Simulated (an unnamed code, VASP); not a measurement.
# Cross-check of YNiO2 (infinite layer prototype) between VASP and the unnamed code, part 2 of 2

Aim: how closely do two programs agree when they are given the same cell, functional and k mesh? The cell is invented: As first built, before any earlier steps moved the atoms or strained the cell (in the runner's words): infinite layer prototype, lattice guessed from radii. It may not be a known or stable phase. The two relaxations start from unlike cells of this crystal (the structure described is the unnamed code's start), so only their ends are compared.

VASP 6.6.1 and the unnamed code.

So far: Starting point; the unnamed code: relaxation of cell and atoms, PBEsol, DFT+U.

### Step 3. VASP: relaxation of cell and atoms, PBEsol, DFT+U

Level of this step: PBEsol, DFT+U (Ni d 5.4 eV), spin-polarised from a ferromagnetic start; plane waves and PAW (Y_sv, Ni, O); invented cell (VASP).

Its own start cell and the same functional, mesh and smearing now go to VASP, with its own data sets.

Lines of VASP's logs that name or quote its potential files are left out.

File INCAR:

```
SYSTEM = YNiO2
PREC = Accurate
ENCUT = 600
EDIFF = 1E-07
NELM = 200
ISMEAR = -1
SIGMA = 0.05
LREAL = .FALSE.
ALGO = Normal
GGA = PS
NBANDS = 25
ISPIN = 2
MAGMOM = -0 0.83 0.01 0.01
LDAU = .TRUE.
LDAUTYPE = 2
LDAUL = -1 2 -1
LDAUU = 0 5.4 0
LDAUJ = 0 0 0
LDAUPRINT = 1
LASPH = .TRUE.
LMAXMIX = 4
LORBIT = 11
LWAVE = .FALSE.
LCHARG = .FALSE.
ISIF = 3
IBRION = 2
NSW = 80
EDIFFG = -0.005
GGA_COMPAT = .FALSE.
NELMIN = 4
KPAR = 2
```

File POSCAR:

```
YNiO2
1.0
    3.8111313928      0.0000000000      0.0000000000
    0.0000000000      3.8111313928      0.0000000000
    0.0000000000      0.0000000000      3.0698261942
Y Ni O
1 1 2
Direct
    0.5000000000      0.5000000000      0.5000000000
    0.0000000000      0.0000000000      0.0000000000
    0.5000000000      0.0000000000      0.0000000000
    0.0000000000      0.5000000000      0.0000000000
```

File KPOINTS:

```
Automatic mesh
0
Gamma
6 6 7
0 0 0
```

Potentials, in the order of the species: Y_sv, Ni and O (PBE family, release 64).

Command:

```bash
mpirun -np 2 vasp_std
```

Numbers of over 12 decimals in the logs are rounded to 6 here.

Output:

```text
[banner, memory and clock lines left out]
running    2 mpi-ranks, on    1 nodes
 distrk:  each k-point on    1 cores,    2 groups
 distr:  one band on    1 cores,    1 groups

 POSCAR found type information on POSCAR Y NiO
 POSCAR found :  3 types and       4 ions
|                                                                             |
|               ----> ADVICE to this user running VASP <----                  |
|                                                                             |
|     You enforced a specific xc type in the INCAR file but a different       |
|     [... a line on the potential file left out ...]
|     I HOPE YOU KNOW WHAT YOU ARE DOING!                                     |
|                                                                             |

 LDA part: xc-table for (Slater+PW92), standard interpolation
 POSCAR, INCAR and KPOINTS ok, starting setup
 FFT: planning ... GRIDC
 FFT: planning ... GRID_SOFT
 FFT: planning ... GRID
 WAVECAR not read
 entering main loop
       N       E                     dE             d eps       ncg     rms          rms(c)
DAV:   1     0.262782904927E+03    0.26278E+03   -0.17357E+04  4064   0.166E+03
DAV:   2    -0.915818574708E+01   -0.27194E+03   -0.24978E+03  4431   0.390E+02
DAV:   3    -0.323218957138E+02   -0.23164E+02   -0.22628E+02  5204   0.117E+02
DAV:   4    -0.331983133776E+02   -0.87642E+00   -0.87200E+00  5682   0.173E+01
DAV:   5    -0.332132278192E+02   -0.14914E-01   -0.14905E-01  5009   0.219E+00    0.320E+01
DAV:   6    -0.303249468832E+02    0.28883E+01   -0.14929E+01  5674   0.534E+01    0.294E+01
DAV:   7    -0.301087514702E+02    0.21620E+00   -0.38751E+00  5352   0.435E+01    0.207E+01
DAV:   8    -0.301318840623E+02   -0.23133E-01   -0.17653E+00  4727   0.216E+01    0.115E+01
DAV:   9    -0.300492562763E+02    0.82628E-01   -0.30198E-01  5884   0.903E+00    0.272E+00
DAV:  10    -0.300544314612E+02   -0.51752E-02   -0.44527E-02  5468   0.317E+00    0.147E+00
DAV:  11    -0.300523063112E+02    0.21251E-02   -0.85993E-03  5551   0.114E+00    0.729E-01
DAV:  12    -0.300525929386E+02   -0.28663E-03   -0.19731E-03  5683   0.567E-01    0.204E-01
DAV:  13    -0.300529837660E+02   -0.39083E-03   -0.39655E-04  5975   0.304E-01    0.155E-01
DAV:  14    -0.300530107462E+02   -0.26980E-04   -0.65012E-05  5707   0.846E-02    0.857E-02
DAV:  15    -0.300530219586E+02   -0.11212E-04   -0.22032E-05  5852   0.476E-02    0.182E-02
DAV:  16    -0.300530224459E+02   -0.48734E-06   -0.29545E-06  5246   0.147E-02    0.734E-03
DAV:  17    -0.300530225053E+02   -0.59325E-07   -0.72066E-07  5488   0.789E-03
   1 F= -.30053023E+02 E0= -.30050949E+02  d E =-.300530E+02  mag=     0.9051
 curvature:   0.00 expect dE= 0.000E+00 dE for cont linesearch  0.000E+00
 trial: gam= 0.00000 g(F)=  0.000E+00 g(S)=  0.103E-04 ort = 0.000E+00 (trialstep = 0.100E+01)
 search vector abs. value=  0.103E-04
 bond charge predicted
       N       E                     dE             d eps       ncg     rms          rms(c)
DAV:   1    -0.300530825263E+02   -0.60080E-04   -0.13699E-03  5164   0.349E-01    0.693E-02
DAV:   2    -0.300530502316E+02    0.32295E-04   -0.26217E-04  4927   0.266E-01    0.509E-02
DAV:   3    -0.300530322185E+02    0.18013E-04   -0.64911E-05  5616   0.172E-01    0.263E-02
DAV:   4    -0.300530277059E+02    0.45127E-05   -0.12541E-05  6318   0.377E-02    0.158E-02
DAV:   5    -0.300530274414E+02    0.26449E-06   -0.12914E-06  6143   0.102E-02    0.106E-02
DAV:   6    -0.300530273105E+02    0.13094E-06   -0.19302E-07  4368   0.559E-03    0.438E-03
DAV:   7    -0.300530271266E+02    0.18384E-06   -0.11838E-07  4112   0.678E-03    0.855E-04
DAV:   8    -0.300530271151E+02    0.11556E-07   -0.53170E-08  2302   0.180E-03
   2 F= -.30053027E+02 E0= -.30050941E+02  d E =-.460980E-05  mag=     0.9054
 trial-energy change:   -0.000005  1 .order   -0.000004   -0.000010    0.000003
 step:   0.8448(harm=  0.7995)  dis= 0.00000  next Energy=   -30.053027 (dE=-0.481E-05)
 reached required accuracy - stopping structural energy minimisation
```

Parts of OUTCAR (step 3):

```text
ion  position               nearest neighbor table
   1  0.500  0.500  0.500-   3 2.45   4 2.45   3 2.45   4 2.45   3 2.45   3 2.45   4 2.45   4 2.45
                             2 3.10   2 3.10   2 3.10   2 3.10   2 3.10   2 3.10   2 3.10   2 3.10
   2  0.000  0.000  0.000-   3 1.91   4 1.91   4 1.91   3 1.91   1 3.10   1 3.10   1 3.10   1 3.10
                             1 3.10   1 3.10   1 3.10   1 3.10
   3  0.500  0.000  0.000-   2 1.91   2 1.91   1 2.45   1 2.45   1 2.45   1 2.45
   4  0.000  0.500  0.000-   2 1.91   2 1.91   1 2.45   1 2.45   1 2.45   1 2.45

  LATTYP: Found a simple tetragonal cell.
 ALAT       =     3.8111313928
 C/A-ratio  =     0.8054894670

 Subroutine GETGRP returns: Found 16 space group operations
 (whereof 16 operations were pure point group operations)

The static configuration has the point symmetry D_4h.

 Found     40 irreducible k-points:

   k-points           NKPTS =     40   k-points in BZ     NKDIM =     40   number of bands    NBANDS=     25

   dimension x,y,z NGX =    30 NGY =   30 NGZ =   28
   dimension x,y,z NGXF=    60 NGYF=   60 NGZF=   56

   ENCUT  =  600.0 eV  44.10 Ry    6.64 a.u.   7.61  7.61  6.13*2*pi/ulx,y,z

   NELECT =      33.0000    total number of electrons

 k-points in reciprocal lattice and weights: Automatic mesh
   0.00000000  0.00000000  0.00000000       0.004
   0.16666667  0.00000000  0.00000000       0.016
   0.33333333  0.00000000  0.00000000       0.016
   0.50000000  0.00000000  0.00000000       0.008
   0.16666667  0.16666667  0.00000000       0.016
   0.33333333  0.16666667  0.00000000       0.032
   0.50000000  0.16666667  0.00000000       0.016
   0.33333333  0.33333333  0.00000000       0.016
   0.50000000  0.33333333  0.00000000       0.016
[...]
0.50000000  0.33333333  0.42857143       0.032
   0.50000000  0.50000000  0.42857143       0.008

atom =   2  type =  2  l = 2

 onsite density matrix

spin component  1

  0.9802  0.0000  0.0000 -0.0000  0.0000
  0.0000  0.9586 -0.0000  0.0000 -0.0000
  0.0000 -0.0000  0.8975  0.0000  0.0000
 -0.0000  0.0000  0.0000  0.9586 -0.0000
  0.0000 -0.0000  0.0000 -0.0000  1.0173

spin component  2

  0.9767  0.0000  0.0000 -0.0000 -0.0000
  0.0000  0.9506 -0.0000  0.0000  0.0000
  0.0000 -0.0000  0.8441 -0.0000  0.0000
 -0.0000  0.0000 -0.0000  0.9506  0.0000
 -0.0000  0.0000  0.0000  0.0000  0.2008

 occupancies and eigenvectors

  o =  0.2008  v =  0.0000  0.0000  0.0000  0.0000  0.0000  0.0000 -0.0000 -0.0000 -0.0000 -1.0000      0.0000  0.0000  0.0000  0.0000  0.0000  0.0000  0.0000  0.0000  0.0000  0.0000
  o =  0.8441  v =  0.0000  0.0000  0.0000  0.0000  0.0000  0.0000 -0.0000 -1.0000 -0.0000 -0.0000      0.0000  0.0000  0.0000  0.0000  0.0000  0.0000  0.0000  0.0000  0.0000  0.0000
  o =  0.8975  v =  0.0000  0.0000 -1.0000 -0.0000  0.0000  0.0000  0.0000  0.0000  0.0000  0.0000      0.0000  0.0000  0.0000  0.0000  0.0000  0.0000  0.0000  0.0000  0.0000  0.0000
  o =  0.9506  v =  0.0000  0.0000  0.0000  0.0000  0.0000  0.0000  0.2977  0.0000 -0.9547 -0.0000      0.0000  0.0000  0.0000  0.0000  0.0000  0.0000  0.0000  0.0000  0.0000  0.0000
  o =  0.9506  v =  0.0000  0.0000  0.0000  0.0000  0.0000  0.0000  0.9547 -0.0000  0.2977 -0.0000      0.0000  0.0000  0.0000  0.0000  0.0000  0.0000  0.0000  0.0000  0.0000  0.0000
  o =  0.9586  v =  0.0000 -0.9034 -0.0000  0.4288  0.0000  0.0000  0.0000  0.0000  0.0000  0.0000      0.0000  0.0000  0.0000  0.0000  0.0000  0.0000  0.0000  0.0000  0.0000  0.0000
  o =  0.9586  v =  0.0000 -0.4288 -0.0000 -0.9034 -0.0000  0.0000  0.0000  0.0000  0.0000  0.0000      0.0000  0.0000  0.0000  0.0000  0.0000  0.0000  0.0000  0.0000  0.0000  0.0000
  o =  0.9767  v =  0.0000  0.0000  0.0000  0.0000  0.0000  1.0000  0.0000  0.0000  0.0000  0.0000      0.0000  0.0000  0.0000  0.0000  0.0000  0.0000  0.0000  0.0000  0.0000  0.0000
  o =  0.9802  v =  1.0000  0.0000  0.0000  0.0000  0.0000  0.0000  0.0000  0.0000  0.0000  0.0000      0.0000  0.0000  0.0000  0.0000  0.0000  0.0000  0.0000  0.0000  0.0000  0.0000
  o =  1.0173  v =  0.0000  0.0000 -0.0000  0.0000 -1.0000  0.0000  0.0000  0.0000  0.0000  0.0000      0.0000  0.0000  0.0000  0.0000  0.0000  0.0000  0.0000  0.0000  0.0000  0.0000

 average (electrostatic) potential at core
       1 -33.8122       2 -83.0541       3 -69.1898       4 -69.1898

 E-fermi :   7.1620

 spin component 1
 k-point     1 :       0.0000    0.0000    0.0000
  band No.  band energies     occupation
    ...
     14       3.5782      1.00000
     15       3.6097      1.00000
     16       3.7807      1.00000
     17       3.7807      1.00000
     18       6.2792      1.00000
     19       8.8507      0.00000
     20       9.9040      0.00000
     21      10.3512      0.00000
     22      11.4538      0.00000
     23      11.4538      0.00000
    ...

 k-point     2 :       0.1667    0.0000    0.0000
  band No.  band energies     occupation
    ...
     14       3.7917      1.00000
     15       4.0837      1.00000
     16       4.1148      1.00000
     17       4.4838      1.00000
     18       6.6130      0.99998
     19       9.4865      0.00000
     20      10.1839      0.00000
     21      10.3257      0.00000
     22      11.4481      0.00000
     23      11.9497      0.00000
    ...

 k-point     3 :       0.3333    0.0000    0.0000
  band No.  band energies     occupation
    ...
     13       3.2572      1.00000
     14       3.8138      1.00000
     15       4.5853      1.00000
     16       4.6300      1.00000
     17       5.1473      1.00000
     18       7.3047      0.05448
     19      10.1227      0.00000
     20      10.2839      0.00000
     21      11.1410      0.00000
     22      11.4365      0.00000
    ...

 k-point     4 :       0.5000    0.0000    0.0000
  band No.  band energies     occupation
    ...
     13       3.3581      1.00000
     14       3.8249      1.00000
     15       4.7333      1.00000
     16       4.8369      1.00000
     17       5.4109      1.00000
     18       7.6792      0.00003
     19      10.2668      0.00000
     20      10.2789      0.00000
     21      11.4305      0.00000
     22      11.6649      0.00000
    ...

 k-point     5 :       0.1667    0.1667    0.0000
  band No.  band energies     occupation
    ...
     14       3.8548      1.00000
     15       4.2163      1.00000
     16       4.5556      1.00000
     17       5.0160      1.00000
     18       6.9200      0.99216
     19      10.0099      0.00000
     20      10.3506      0.00000
     21      10.4246      0.00000
     22      11.9158      0.00000
     23      11.9913      0.00000
    ...

 k-point     6 :       0.3333    0.1667    0.0000
  band No.  band energies     occupation
    ...
     13       3.2487      1.00000
     14       4.2796      1.00000
     15       4.3449      1.00000
     16       5.0811      1.00000
     17       5.6534      1.00000
     18       7.6114      0.00012
     19      10.3639      0.00000
     20      10.6684      0.00000
     21      11.3321      0.00000
     22      11.9591      0.00000
    ...

  Total       -0.0048239     -0.0048239      0.0031892      0.0000000     -0.0000000      0.0000000
  in kB       -0.1732642     -0.1732642      0.1145490      0.0000000     -0.0000000      0.0000000
  external PRESSURE =      -0.0773265 kB  Pullay stress =       0.0000000 kB

  energy-cutoff  :      600.00
  volume of cell :       44.61
      direct lattice vectors                 reciprocal lattice vectors
     3.812061231  0.000000000  0.000000000     0.262325272  0.000000000  0.000000000
     0.000000000  3.812061231  0.000000000     0.000000000  0.262325272  0.000000000
     0.000000000 -0.000000000  3.069600077     0.000000000  0.000000000  0.325775337

 POSITION                                       TOTAL-FORCE (eV/Angst)
 -----------------------------------------------------------------------------------
      1.90603      1.90603      1.53480         0.000000      0.000000      0.000000
      0.00000      0.00000      0.00000         0.000000      0.000000      0.000000
      1.90603      0.00000      0.00000         0.000000      0.000000      0.000000
      0.00000      1.90603      0.00000         0.000000     -0.000000      0.000000
 -----------------------------------------------------------------------------------
    total drift:                                0.000000     -0.000000      0.000000

  FREE ENERGIE OF THE ION-ELECTRON SYSTEM (eV)
  ---------------------------------------------------
  free  energy   TOTEN  =       -30.0530271151 eV

  energy  without entropy=      -30.0488553241  energy(sigma->0) =      -30.05094122

 reached required accuracy - stopping structural energy minimisation

 total charge
# of ion       s       p       d       f       tot
--------------------------------------------------
    1        2.155   6.399   0.976   0.122   9.652
    2        0.423   0.535   8.694   0.000   9.652
    3        1.543   3.478   0.000   0.000   5.021
    4        1.543   3.478   0.000   0.000   5.021
--------------------------------------------------
tot          5.665  13.890   9.670   0.122  29.346

 magnetization (x)
# of ion       s       p       d       f       tot
--------------------------------------------------
    1       -0.001  -0.002  -0.005   0.000  -0.007
    2        0.010   0.011   0.888   0.000   0.909
    3        0.007   0.008   0.000   0.000   0.015
    4        0.007   0.008   0.000   0.000   0.015
--------------------------------------------------
tot          0.024   0.024   0.883   0.000   0.932

[... 6 further parts left out ...]
```

The cell holds one magnetic atom, so no antiferromagnetic order fits into it.

### Step 4. Comparison

Known differences besides the potentials themselves: VASP starts from the moments at which the unnamed code ended; U acts on the PAW sphere in VASP and on atomic orbitals in the unnamed code, so only states and trends compare; the data sets hold 41 valence electrons in the unnamed code (on its default PAW (the set named soft_2) files) and 33 in VASP; the cutoff is 420 eV in the unnamed code and 600 eV in VASP; the unnamed code makes its cores anew for this functional, VASP keeps those of its PBE data sets; site moments are counted in spheres of each program's own size. Total energies have different zeros and are not compared.

Compared:

```csv
quantity,unnamed code,VASP,difference
volume (Å³),45.69,44.61,+2.44 %
"edge a after relaxation, in the typed setting (Å)",3.861,3.812,+1.29 %
"edge c after relaxation, in the typed setting (Å)",3.065,3.070,-0.15 %
total moment (μB),0.88,0.91,-0.03
moment on Ni2 (μB),0.83,0.91,-0.08
```

### Step 5. What came out

```
difference in volume (relaxation of cell and atoms, PBEsol, DFT+U) : 2.4 %
```

**Reading.** The difference in volume is 2.4 % (relaxation of cell and atoms, PBEsol, DFT+U). The data sets hold unlike numbers of valence electrons (41 in the unnamed code and 33 in VASP), so part of the differences may come from the potentials. What causes the difference of the relaxation of cell and atoms, PBEsol, DFT+U pair stays open here. How closely two codes agree says nothing of how well the functional describes the real material.

[Lines on the potential files, build, host, timing and source positions are cut from VASP's logs without a mark.]

[Logs are printed without paths, hosts, clocks, repeated set-up lines and the standing remarks that a program may print on its own settings, such as how far it seeks lower states.]

[Hosts, paths, dates, database ids (printed as entryN), source tags and the programs' standing remarks are cut or masked in the printed files.]

[VASP runs that did not converge can be left out without a line of their own.]
